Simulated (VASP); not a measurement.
These are r2SCAN+rVV10, VASP's PBE PAW potentials (set 64) (plane waves; VASP) values and carry that method's errors.

VASP ran on this input.

KPOINTS:
```
Automatic mesh
0
Gamma
7 7 7
0 0 0
```

INCAR:
```
ALGO = Normal
BPARAM = 11.95
CPARAM = 0.0093
EDIFF = 1E-7
ENCUT = 520
ISIF = 2
ISMEAR = 0
LASPH = .TRUE.
LCHARG = .FALSE.
LMAXMIX = 4
LMIXTAU = .TRUE.
LREAL = .FALSE.
LUSE_VDW = .TRUE.
LWAVE = .FALSE.
METAGGA = R2SCAN
NELM = 100
PREC = Accurate
SIGMA = 0.05
SYSTEM = SrTe
```

### POSCAR
```
SrTe
4.8152990
  0.0000000000   0.7071067713   0.7071067713
  0.7071067713   0.0000000000   0.7071067713
  0.7071067713   0.7071067713   0.0000000000
Sr Te
1 1
Direct
  0.0000000000   0.0000000000   0.0000000000
  0.5000000000   0.5000000000   0.5000000000
```

POTCAR, in this order: Sr_sv Te (PBE.64 set). Program: vasp_std.

Output of the run:

### OUTCAR
```
 ion  position               nearest neighbor table
   1  0.000  0.000  0.000-   2 3.40   2 3.40   2 3.40   2 3.40   2 3.40   2 3.40
   2  0.500  0.500  0.500-   1 3.40   1 3.40   1 3.40   1 3.40   1 3.40   1 3.40
  LATTYP: Found a face centered cubic cell.
 ALAT       =     6.8098610572
 Subroutine PRICEL returns:
 Original cell was already a primitive cell.
 Subroutine GETGRP returns: Found 48 space group operations
The static configuration has the point symmetry O_h .
The dynamic configuration has the point symmetry O_h .
 Subroutine INISYM returns: Found 48 space group operations
 Subroutine IBZKPT returns following result:
 Found     20 irreducible k-points:

 Following reciprocal coordinates:
            Coordinates               Weight
  0.000000  0.000000  0.000000      1.000000
  0.142857  0.000000  0.000000      8.000000
  0.285714  0.000000  0.000000      8.000000
  0.428571  0.000000  0.000000      8.000000
  0.142857  0.142857  0.000000      6.000000
  0.285714  0.142857  0.000000     24.000000
  0.428571  0.142857  0.000000     24.000000
 -0.428571  0.142857  0.000000     24.000000
 -0.285714  0.142857  0.000000     24.000000
...
```

File OSZICAR:
```
       N       E                     dE             d eps       ncg     rms          rms(c)
DAV:   1     0.388123335938E+02    0.38812E+02   -0.72193E+03   480   0.119E+03
DAV:   2    -0.429970803904E+02   -0.81809E+02   -0.77118E+02   584   0.211E+02
DAV:   3    -0.479691286697E+02   -0.49720E+01   -0.49275E+01   724   0.488E+01
DAV:   4    -0.482215764027E+02   -0.25245E+00   -0.25188E+00   736   0.965E+00
DAV:   5    -0.482246179827E+02   -0.30416E-02   -0.30414E-02   656   0.111E+00    0.118E+01
DAV:   6    -0.441608171634E+02    0.40638E+01   -0.19277E+00   692   0.897E+00    0.811E+00
DAV:   7    -0.447485019808E+02   -0.58768E+00   -0.83886E-01   668   0.917E+00    0.129E+00
DAV:   8    -0.448734422759E+02   -0.12494E+00   -0.61594E-01   600   0.625E+00    0.245E+00
DAV:   9    -0.438145436196E+02    0.10589E+01   -0.22697E-01   480   0.505E+00    0.148E+00
DAV:  10    -0.439315582931E+02   -0.11701E+00   -0.32129E-02   604   0.206E+00    0.441E-01
DAV:  11    -0.440479010164E+02   -0.11634E+00   -0.18844E-01   480   0.451E+00    0.105E+00
DAV:  12    -0.440774410194E+02   -0.29540E-01   -0.22545E-02   508   0.166E+00    0.505E-01
DAV:  13    -0.441159785357E+02   -0.38538E-01   -0.10100E-02   504   0.105E+00    0.427E-01
DAV:  14    -0.441136933151E+02    0.22852E-02   -0.24968E-04   736   0.108E-01    0.473E-01
DAV:  15    -0.441269969503E+02   -0.13304E-01   -0.36934E-03   488   0.676E-01    0.121E-01
DAV:  16    -0.441309122657E+02   -0.39153E-02   -0.16642E-03   496   0.517E-01    0.948E-02
DAV:  17    -0.441314423405E+02   -0.53007E-03   -0.33431E-04   576   0.218E-01    0.121E-01
DAV:  18    -0.441313506126E+02    0.91728E-04   -0.10381E-04   632   0.656E-02    0.869E-02
DAV:  19    -0.441312937481E+02    0.56864E-04   -0.47605E-05   576   0.562E-02    0.568E-02
DAV:  20    -0.441313021021E+02   -0.83540E-05   -0.19754E-05   604   0.489E-02    0.410E-02
DAV:  21    -0.441313122512E+02   -0.10149E-04   -0.14995E-05   736   0.374E-02    0.339E-02
DAV:  22    -0.441313118425E+02    0.40873E-06   -0.58013E-07   600   0.716E-03    0.318E-02
DAV:  23    -0.441313085316E+02    0.33109E-05   -0.11984E-05   656   0.215E-02    0.218E-02
DAV:  24    -0.441313058688E+02    0.26628E-05   -0.45083E-06   760   0.170E-02    0.241E-02
DAV:  25    -0.441313057553E+02    0.11350E-06   -0.70671E-07   624   0.626E-03    0.188E-02
DAV:  26    -0.441313064768E+02   -0.72149E-06   -0.74117E-07   568   0.112E-02    0.139E-02
DAV:  27    -0.441313065089E+02   -0.32103E-07   -0.20376E-07   528   0.557E-03
   1 F= -.44131307E+02 E0= -.44131307E+02  d E =-.900411E-22
```

**OUTCAR**
```
------------------------ aborting loop because EDIFF is reached ----------------------------------------
  FORCE on cell =-STRESS in cart. coord.  units (eV):
  Direction    XX          YY          ZZ          XY          YZ          ZX
  --------------------------------------------------------------------------------------
  Total       -0.9264868     -0.9264868     -0.9264868      0.0000000      0.0000000     -0.0000000
  in kB      -18.8016108    -18.8016108    -18.8016108      0.0000000      0.0000000     -0.0000000
  external PRESSURE =     -18.8016108 kB  Pullay stress =       0.0000000 kB
  volume of cell :       78.95
      direct lattice vectors                 reciprocal lattice vectors
     0.000000000  3.404930529  3.404930529    -0.146845874  0.146845874  0.146845874
     3.404930529  0.000000000  3.404930529     0.146845874 -0.146845874  0.146845874
     3.404930529  3.404930529  0.000000000     0.146845874  0.146845874 -0.146845874
 POSITION                                       TOTAL-FORCE (eV/Angst)
 -----------------------------------------------------------------------------------
      0.00000      0.00000      0.00000        -0.000000     -0.000000     -0.000000
      3.40493      3.40493      3.40493         0.000000      0.000000      0.000000
 -----------------------------------------------------------------------------------
    total drift:                                0.000000      0.000000      0.000000
  FREE ENERGIE OF THE ION-ELECTRON SYSTEM (eV)
  ---------------------------------------------------
  free  energy   TOTEN  =       -44.1313065089 eV

  energy  without entropy=      -44.1313065089  energy(sigma->0) =      -44.13130651
```
(Selected blocks of OUTCAR.)

The compound is SrTe in the rock salt structure. This cell is one point of a volume scan, at 1.06 of the reference volume.
